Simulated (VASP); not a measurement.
Calculation: LDA (Ceperley-Alder, Perdew-Zunger), VASP's LDA PAW potentials (set 64) (plane waves; VASP).

Gaps are without spin-orbit coupling.

| Item | Result |
|---|---|
| volume per atom | 35.62 Å^3/atom |
| band gap (over mesh and band path) | 4.51 eV |
| smallest direct gap (over mesh and band path) | 4.51 eV |

**Question.** Which relaxed crystal gives these values?
A) NaAuO2, C2/m (12)
B) TlBr, Cmcm (63)
C) CsBr, Pm-3m (221)
D) MgBr2, P-3m1 (164)

**Answer.** C, CsBr, Pm-3m (221)
